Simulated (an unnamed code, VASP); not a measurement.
# MnTeSe (1T-MnSeTe monolayer) in two plane-wave programs, part 2 of 2

Aim: how closely do two programs agree when they are given the same cell, functional and k mesh? Of the first pair: The structure shown is the start of the unnamed-code relaxation below; VASP solves that cell, so the two are compared at the walk's first step.

VASP 6.6.1 and the unnamed code.

So far: The structure; the unnamed code: relaxation, LDA, DFT+U.

### Step 3. VASP: single point, LDA, DFT+U, start cell, pair 1

Level of this step: LDA, DFT+U (Mn d 2 eV), spin-polarised from a ferromagnetic start; plane waves and PAW (Te, Mn_pv, Se) (VASP).

The same cell, functional (in two slightly different forms), mesh and smearing now go to VASP, with its own data sets.

Lines of VASP's logs that name or quote its potential files are left out.

INCAR reads:

```
SYSTEM = MnTeSe
PREC = Accurate
ENCUT = 400
EDIFF = 1E-06
NELM = 200
ISMEAR = -1
SIGMA = 0.05
LREAL = .FALSE.
ALGO = Normal
GGA = PW92
NBANDS = 22
ISPIN = 2
MAGMOM = -0.15 3.26 -0.1
LDAU = .TRUE.
LDAUTYPE = 2
LDAUL = -1 2 -1
LDAUU = 0 2 0
LDAUJ = 0 0 0
LDAUPRINT = 1
LASPH = .TRUE.
LMAXMIX = 4
LORBIT = 11
LWAVE = .FALSE.
LCHARG = .FALSE.
ISIF = 2
LDIPOL = .TRUE.
IDIPOL = 3
DIPOL = 0.5 0.5 0.355
LVHAR = .TRUE.
GGA_COMPAT = .FALSE.
NELMDL = -8
KPAR = 2
```

POSCAR reads:

```
MnTeSe
1.0
    3.6372770000      0.0000000000      0.0000000000
   -1.8186380000      3.1499740000      0.0000000000
    0.0000000000      0.0000000000     29.6405150000
Te Mn Se
1 1 1
Direct
    0.6666664305      0.3333332275      0.3036384489
    0.9999997638      0.9999998942      0.3582253885
    0.3333330972      0.6666665608      0.4021609274
```

KPOINTS reads:

```
Automatic mesh
0
Gamma
12 12 1
0 0 0
```

PAW data sets: Te, Mn_pv and Se (LDA family, release 64).

Started as:

```bash
mpirun -np 2 vasp_std
```

Numbers of over 12 decimals in the logs are rounded to 6 here.

The log of the run:

```text
[banner, memory and clock lines left out]
running    2 mpi-ranks, on    1 nodes
 distrk:  each k-point on    1 cores,    2 groups
 distr:  one band on    1 cores,    1 groups

 POSCAR found type information on POSCAR TeMnSe
 POSCAR found :  3 types and       3 ions
|                                                                             |
|               ----> ADVICE to this user running VASP <----                  |
|                                                                             |
|     You enforced a specific xc type in the INCAR file but a different       |
|     [... a line on the potential file left out ...]
|     I HOPE YOU KNOW WHAT YOU ARE DOING!                                     |
|                                                                             |

 LDA part: xc-table for (Slater(with rela. corr.)+PW92), standard interpolation
 POSCAR, INCAR and KPOINTS ok, starting setup
 FFT: planning ... GRIDC
 FFT: planning ... GRID_SOFT
 FFT: planning ... GRID
 WAVECAR not read
 entering main loop
       N       E                     dE             d eps       ncg     rms          rms(c)
DAV:   1     0.124693223052E+03    0.12469E+03   -0.97440E+03  2032   0.652E+02
DAV:   2    -0.678548095388E+01   -0.13148E+03   -0.12797E+03  2224   0.187E+02
DAV:   3    -0.182259244619E+02   -0.11440E+02   -0.11294E+02  2108   0.513E+01
DAV:   4    -0.185490221012E+02   -0.32310E+00   -0.32291E+00  2196   0.957E+00
DAV:   5    -0.185546629548E+02   -0.56409E-02   -0.56407E-02  2406   0.115E+00
DAV:   6    -0.185547421136E+02   -0.79159E-04   -0.79158E-04  2254   0.122E-01
DAV:   7    -0.185547442023E+02   -0.20887E-05   -0.20888E-05  2434   0.185E-02
DAV:   8    -0.185547442597E+02   -0.57410E-07   -0.57496E-07  1626   0.265E-03    0.152E+01
DAV:   9    -0.234139906817E+02   -0.48592E+01   -0.87936E+01  1912   0.616E+01    0.351E+01
DAV:  10    -0.168035252482E+02    0.66105E+01   -0.44537E+01  1942   0.468E+01    0.680E+00
DAV:  11    -0.170843079924E+02   -0.28078E+00   -0.14012E+00  2040   0.626E+00    0.392E+00
DAV:  12    -0.170583201226E+02    0.25988E-01   -0.73743E-01  1864   0.546E+00    0.189E+00
DAV:  13    -0.170729605463E+02   -0.14640E-01   -0.86171E-02  2124   0.156E+00    0.123E+00
DAV:  14    -0.170693675896E+02    0.35930E-02   -0.32407E-02  2006   0.131E+00    0.894E-01
[...]
DAV:  24    -0.170779618135E+02   -0.11404E-03   -0.41876E-06  1796   0.144E-02    0.862E-03
DAV:  25    -0.170780142505E+02   -0.52437E-04   -0.16049E-06  1702   0.455E-03    0.636E-03
DAV:  26    -0.170780367797E+02   -0.22529E-04   -0.82635E-07  1708   0.438E-03    0.498E-03
DAV:  27    -0.170780706257E+02   -0.33846E-04   -0.23283E-06  1744   0.403E-03    0.330E-03
DAV:  28    -0.170780850313E+02   -0.14406E-04   -0.83896E-07  1696   0.303E-03    0.260E-03
DAV:  29    -0.170780928221E+02   -0.77907E-05   -0.52820E-07  1454   0.175E-03    0.109E-03
DAV:  30    -0.170780949735E+02   -0.21514E-05   -0.34192E-08  1464   0.711E-04    0.502E-04
DAV:  31    -0.170780958695E+02   -0.89604E-06   -0.11816E-08  1304   0.370E-04
   1 F= -.17078096E+02 E0= -.17073192E+02  d E =-.980777E-02  mag=     3.0999
```

Hardware: 2 MPI ranks of Intel Xeon Platinum 8581C at 2.10GHz (Emerald Rapids), shared host.

Parts of OUTCAR (step 3):

```text
ion  position               nearest neighbor table
   1  0.667  0.333  0.304-   2 2.65   2 2.65   2 2.65
   2  1.000  1.000  0.358-   3 2.47   3 2.47   3 2.47   1 2.65   1 2.65   1 2.65
   3  0.333  0.667  0.402-   2 2.47   2 2.47   2 2.47

  LATTYP: Found a hexagonal cell.
 ALAT       =     3.6372770000
 C/A-ratio  =     8.1490947761

 Subroutine GETGRP returns: Found  6 space group operations
 (whereof  6 operations were pure point group operations)

The static configuration has the point symmetry C_3v.

 Found     19 irreducible k-points:

   k-points           NKPTS =     19   k-points in BZ     NKDIM =     19   number of bands    NBANDS=     22

   dimension x,y,z NGX =    24 NGY =   24 NGZ =  196
   dimension x,y,z NGXF=    48 NGYF=   48 NGZF=  392

   ENCUT  =  400.0 eV  29.40 Ry    5.42 a.u.   5.93  5.93 48.34*2*pi/ulx,y,z

   NELECT =      25.0000    total number of electrons

 k-points in reciprocal lattice and weights: Automatic mesh
   0.00000000  0.00000000  0.00000000       0.007
   0.08333333 -0.00000000  0.00000000       0.042
   0.16666667 -0.00000000  0.00000000       0.042
   0.25000000 -0.00000000  0.00000000       0.042
   0.33333333 -0.00000000  0.00000000       0.042
   0.41666667 -0.00000000  0.00000000       0.042
   0.50000000 -0.00000000  0.00000000       0.021
   0.08333333  0.08333333  0.00000000       0.042
   0.16666667  0.08333333  0.00000000       0.083
[...]
0.33333333  0.25000000  0.00000000       0.083
   0.33333333  0.33333333  0.00000000       0.014

atom =   2  type =  2  l = 2

 onsite density matrix

spin component  1

  0.8568 -0.0000 -0.0000  0.0886  0.0000
 -0.0000  0.7736 -0.0000  0.0000  0.0886
 -0.0000 -0.0000  0.9125 -0.0000 -0.0000
  0.0886  0.0000 -0.0000  0.7736  0.0000
  0.0000  0.0886 -0.0000  0.0000  0.8568

spin component  2

  0.1425  0.0000 -0.0000 -0.1071  0.0000
  0.0000  0.2491  0.0000  0.0000 -0.1071
 -0.0000  0.0000  0.0653  0.0000 -0.0000
 -0.1071  0.0000  0.0000  0.2491 -0.0000
  0.0000 -0.1071 -0.0000 -0.0000  0.1425

 occupancies and eigenvectors

  o =  0.0653  v =  0.0000  0.0000  0.0000  0.0000  0.0000  0.0000  0.0000  1.0000  0.0000  0.0000      0.0000  0.0000  0.0000  0.0000  0.0000  0.0000  0.0000  0.0000  0.0000  0.0000
  o =  0.0762  v =  0.0000  0.0000  0.0000  0.0000  0.0000 -0.4285  0.4547  0.0000 -0.2653  0.7343      0.0000  0.0000  0.0000  0.0000  0.0000  0.0000  0.0000  0.0000  0.0000  0.0000
  o =  0.0762  v =  0.0000  0.0000  0.0000  0.0000  0.0000  0.7343  0.2653 -0.0000  0.4547  0.4285      0.0000  0.0000  0.0000  0.0000  0.0000  0.0000  0.0000  0.0000  0.0000  0.0000
  o =  0.3154  v =  0.0000  0.0000  0.0000  0.0000  0.0000  0.2653  0.7343 -0.0000 -0.4285 -0.4547      0.0000  0.0000  0.0000  0.0000  0.0000  0.0000  0.0000  0.0000  0.0000  0.0000
  o =  0.3154  v =  0.0000  0.0000  0.0000  0.0000  0.0000 -0.4547  0.4285  0.0000  0.7343 -0.2653      0.0000  0.0000  0.0000  0.0000  0.0000  0.0000  0.0000  0.0000  0.0000  0.0000
  o =  0.7174  v =  0.2702  0.7291  0.0000 -0.4254 -0.4630  0.0000  0.0000  0.0000  0.0000  0.0000      0.0000  0.0000  0.0000  0.0000  0.0000  0.0000  0.0000  0.0000  0.0000  0.0000
  o =  0.7174  v = -0.4630  0.4254 -0.0000  0.7291 -0.2702  0.0000  0.0000  0.0000  0.0000  0.0000      0.0000  0.0000  0.0000  0.0000  0.0000  0.0000  0.0000  0.0000  0.0000  0.0000
  o =  0.9125  v = -0.0002 -0.0001 -1.0000 -0.0001 -0.0001  0.0000  0.0000  0.0000  0.0000  0.0000      0.0000  0.0000  0.0000  0.0000  0.0000  0.0000  0.0000  0.0000  0.0000  0.0000
  o =  0.9131  v =  0.4254 -0.4630 -0.0000  0.2702 -0.7291  0.0000  0.0000  0.0000  0.0000  0.0000      0.0000  0.0000  0.0000  0.0000  0.0000  0.0000  0.0000  0.0000  0.0000  0.0000
  o =  0.9131  v =  0.7291  0.2702 -0.0003  0.4630  0.4254  0.0000  0.0000  0.0000  0.0000  0.0000      0.0000  0.0000  0.0000  0.0000  0.0000  0.0000  0.0000  0.0000  0.0000  0.0000

 dipolmoment           0.000000      0.000000      0.038288 electrons x Angstroem

 average (electrostatic) potential at core
       1 -98.1673       2 -78.8149       3 -67.2812

 E-fermi :  -2.9429

 spin component 1
 k-point     1 :       0.0000    0.0000    0.0000
  band No.  band energies     occupation
    ...
      8      -7.3204      1.00000
      9      -6.4219      1.00000
     10      -6.4219      1.00000
     11      -5.6852      1.00000
     12      -3.9947      1.00000
     13      -2.4898      0.00012
     14      -2.4898      0.00012
     15      -0.9634      0.00000
     16      -0.9634      0.00000
     17       1.0394      0.00000
    ...

 k-point     2 :       0.0833   -0.0000    0.0000
  band No.  band energies     occupation
    ...
      8      -7.2834      1.00000
      9      -6.4578      1.00000
     10      -6.4521      1.00000
     11      -5.6848      1.00000
     12      -3.9111      1.00000
     13      -2.9405      0.48782
     14      -2.6169      0.00147
     15      -1.5206      0.00000
     16      -1.0539      0.00000
     17       1.2292      0.00000
    ...

 k-point     3 :       0.1667   -0.0000    0.0000
  band No.  band energies     occupation
    ...
     10      -6.5253      1.00000
     11      -5.7378      1.00000
     12      -4.0251      1.00000
     13      -3.5531      0.99999
     14      -2.9732      0.64723
     15      -2.5093      0.00017
     16      -1.2363      0.00000
     17       1.5981      0.00000
     18       2.3497      0.00000
     19       2.5420      0.00000
    ...

 k-point     4 :       0.2500   -0.0000    0.0000
  band No.  band energies     occupation
    ...
     10      -6.5804      1.00000
     11      -5.8851      1.00000
     12      -4.7623      1.00000
     13      -3.9065      1.00000
     14      -3.4688      0.99997
     15      -2.8311      0.09656
     16      -1.3999      0.00000
     17       1.9158      0.00000
     18       2.2404      0.00000
     19       2.7717      0.00000
    ...

 k-point     5 :       0.3333   -0.0000    0.0000
  band No.  band energies     occupation
    ...
     10      -6.5068      1.00000
     11      -5.9641      1.00000
     12      -5.3782      1.00000
     13      -4.4813      1.00000
     14      -3.9818      1.00000
     15      -2.5121      0.00018
     16      -1.5154      0.00000
     17       1.4115      0.00000
     18       2.4271      0.00000
     19       2.9276      0.00000
    ...

 k-point     6 :       0.4167   -0.0000    0.0000
  band No.  band energies     occupation
    ...
     10      -6.3314      1.00000
     11      -5.9110      1.00000
     12      -5.8544      1.00000
     13      -4.7849      1.00000
     14      -4.3947      1.00000
     15      -2.2500      0.00000
     16      -1.5835      0.00000
     17       1.0020      0.00000
     18       2.3599      0.00000
     19       2.9498      0.00000
    ...

  Total       -1.0227633     -1.0227631     -0.0944463     -0.0000002     -0.0000000      0.0000000
  in kB       -4.8252147     -4.8252138     -0.4455806     -0.0000008     -0.0000000      0.0000000
  external PRESSURE =      -3.3653364 kB  Pullay stress =       0.0000000 kB

  energy-cutoff  :      400.00
  volume of cell :      339.60
      direct lattice vectors                 reciprocal lattice vectors
     3.637277000  0.000000000  0.000000000     0.274930944  0.158731425  0.000000000
    -1.818638000  3.149974000  0.000000000     0.000000000  0.317462938  0.000000000
     0.000000000  0.000000000 29.640515000     0.000000000  0.000000000  0.033737605

 POSITION                                       TOTAL-FORCE (eV/Angst)
 -----------------------------------------------------------------------------------
      1.81864      1.04999      9.00000         0.000000      0.000000     -0.127425
      1.81864      3.14997     10.61799        -0.000000     -0.000000      0.261307
     -0.00000      2.09998     11.92026         0.000000      0.000000     -0.133882
 -----------------------------------------------------------------------------------
    total drift:                                0.000892      0.000446      0.000291

  FREE ENERGIE OF THE ION-ELECTRON SYSTEM (eV)
  ---------------------------------------------------
  free  energy   TOTEN  =       -17.0780958695 eV

  energy  without entropy=      -17.0682881004  energy(sigma->0) =      -17.07319198

 vacuum level on the upper side and lower side of the slab         2.547         1.942

 total charge
# of ion       s       p       d       tot
------------------------------------------
    1        1.399   1.966   0.044   3.409
    2        0.308   6.303   4.997  11.608
    3        1.477   2.320   0.035   3.833
--------------------------------------------------
tot          3.184  10.590   5.076  18.850

 magnetization (x)
# of ion       s       p       d       tot
------------------------------------------
    1       -0.000  -0.190   0.003  -0.187
    2        0.033   0.040   3.319   3.392
    3        0.003  -0.125   0.007  -0.115
--------------------------------------------------
tot          0.036  -0.275   3.329   3.090

[... 6 further parts left out ...]
```

### Step 4. Comparison

Known differences besides the potentials themselves: VASP starts from the moments at which the unnamed code ended; U acts on the PAW sphere in VASP and on atomic orbitals in the unnamed code, so only states and trends compare; the unnamed code cuts the interaction across the vacuum, VASP repeats the sheet with a dipole correction (LDIPOL); the data sets hold 47 valence electrons in the unnamed code (on its default PAW (the set named soft_2) files) and 25 in VASP; VASP's log shows a relativistic correction to its local exchange, the unnamed code's none; the unnamed code takes its cutoff from its data sets, VASP runs at 400 eV. Total energies have different zeros and are not compared.

Forces (eV/Å; atoms numbered as in POSCAR):

```csv
atom,"unnamed code x, y, z","VASP x, y, z"
Te1,"0.000, 0.000, -0.119","0.000, 0.000, -0.127"
Mn2,"0.000, 0.000, 0.237","0.000, 0.000, 0.261"
Se3,"0.000, 0.000, -0.119","0.000, 0.000, -0.134"
```

The forces differ by 10 meV/Å r.m.s., which is 9.5 % of the r.m.s. force of 0.107 eV/Å (both taken over all components). Moments aren't recorded for both runs of this pair, so they may hold unlike magnetic states. Where the cell holds vacuum, a pressure given here is an average over it and none of the material.

### Step 5. The unnamed code: relaxation, LDA, DFT+U

This run makes the geometry at which the two programs are then compared.

The structure compared here is the end of the unnamed-code relaxation.

This is the run of step 2 again, met here at its other cell.

### Step 6. VASP: single point, LDA, DFT+U, relaxed cell, pair 2

The same cell, functional (in two slightly different forms), mesh and smearing now go to VASP, with its own data sets.

INCAR is that of step 3.

POSCAR reads:

```
MnTeSe
1.0
    3.5461765836      0.0000000000      0.0000000000
   -1.7730882918      3.0710790077      0.0000000000
    0.0000000000      0.0000000000     29.6405146634
Te Mn Se
1 1 1
Direct
    0.6666666667      0.3333333333      0.3015547446
    0.0000000000      1.0000000000      0.3587335099
    0.3333333334      0.6666666666      0.4037365205
```

KPOINTS is that of step 3.

Started as:

```bash
mpirun -np 2 vasp_std
```

The log of the run:

```text
[banner, memory and clock lines left out]
running    2 mpi-ranks, on    1 nodes
[...]
[... a notice as in an earlier step ...]

 LDA part: xc-table for (Slater(with rela. corr.)+PW92), standard interpolation
 POSCAR, INCAR and KPOINTS ok, starting setup
[...]
entering main loop
       N       E                     dE             d eps       ncg     rms          rms(c)
DAV:   1     0.128053700995E+03    0.12805E+03   -0.98524E+03  2024   0.658E+02
DAV:   2    -0.675259530289E+01   -0.13481E+03   -0.13107E+03  2232   0.189E+02
DAV:   3    -0.181279467303E+02   -0.11375E+02   -0.11262E+02  2138   0.513E+01
DAV:   4    -0.184573315892E+02   -0.32938E+00   -0.32921E+00  2274   0.974E+00
[...]
DAV:  29    -0.171074093789E+02   -0.56212E-05   -0.28831E-07  1474   0.160E-03    0.957E-04
DAV:  30    -0.171074110610E+02   -0.16821E-05   -0.27071E-08  1382   0.847E-04    0.412E-04
DAV:  31    -0.171074120140E+02   -0.95299E-06   -0.16302E-08  1328   0.517E-04
   1 F= -.17107412E+02 E0= -.17102340E+02  d E =-.101445E-01  mag=     3.1156
```

Parts of OUTCAR (step 6):

```text
  Total       -0.2270641     -0.2270641     -0.1425733     -0.0000000      0.0000000      0.0000000
  in kB       -1.1269948     -1.1269948     -0.7076391     -0.0000000      0.0000000      0.0000000
  external PRESSURE =      -0.9872095 kB  Pullay stress =       0.0000000 kB

 POSITION                                       TOTAL-FORCE (eV/Angst)
 -----------------------------------------------------------------------------------
      1.77309      1.02369      8.93824         0.000000     -0.000000     -0.005135
      0.00000      0.00000     10.63305         0.000000      0.000000      0.023452
      0.00000      2.04739     11.96696        -0.000000      0.000000     -0.018317
 -----------------------------------------------------------------------------------
    total drift:                               -0.000001      0.000000     -0.004296

  FREE ENERGIE OF THE ION-ELECTRON SYSTEM (eV)
  ---------------------------------------------------
  free  energy   TOTEN  =       -17.1074120140 eV

  energy  without entropy=      -17.0972675455  energy(sigma->0) =      -17.10233978

 magnetization (x)
# of ion       s       p       d       tot
------------------------------------------
    1       -0.000  -0.172   0.003  -0.169
    2        0.032   0.036   3.292   3.360
    3        0.003  -0.119   0.007  -0.109
--------------------------------------------------
tot          0.035  -0.254   3.301   3.082

[... 1 part as in an earlier step ...]

[... 2 further parts left out ...]
[key lines of the parts left out:]
E-fermi :  -2.7283
```

### Step 7. Comparison

What differs besides the data sets and the points named for the pairs above, as far as they apply: the data sets hold 47 valence electrons in the unnamed code (on its default PAW (the set named soft_2) files) and 25 in VASP; site moments are counted in spheres of each program's own size. Total energies have different zeros and are not compared.

Compared:

```csv
quantity,unnamed code,VASP,difference
total moment (μB),3.12,3.12,+0.01
moment on Mn2 (μB),3.26,3.36,-0.10
moment on Te1 (μB),-0.15,-0.17,+0.02
moment on Se3 (μB),-0.10,-0.11,+0.01
```

The largest component of a force difference here is 23 meV/Å. Where the cell holds vacuum, a pressure given here is an average over it and none of the material.

### Step 8. Summary of results

```json
{"r.m.s. force difference (single point, LDA, DFT+U, start cell, pair 1)": "10 meV/Å", "difference in total moment (single point, LDA, DFT+U, relaxed cell, pair 2)": "0.0072 μB", "r.m.s. force difference (single point, LDA, DFT+U, relaxed cell, pair 2)": "10 meV/Å"}
```

**Reading.** The r.m.s. force difference is 10 meV/Å (single point, LDA, DFT+U, start cell, pair 1). The data sets hold unlike numbers of valence electrons (47 in the unnamed code and 25 in VASP), so part of the differences may come from the potentials. How closely two codes agree says nothing of how well the functional describes the real material.

[Lines on the potential files, build, host, timing and source positions are cut from VASP's logs without a mark.]

[Logs are printed without paths, hosts, clocks, repeated set-up lines and the standing remarks that a program may print on its own settings, such as how far it seeks lower states.]

[Hosts, paths, dates, database ids (printed as entryN), source tags and the programs' standing remarks are cut or masked in the printed files.]

[VASP runs that did not converge can be left out without a line of their own.]
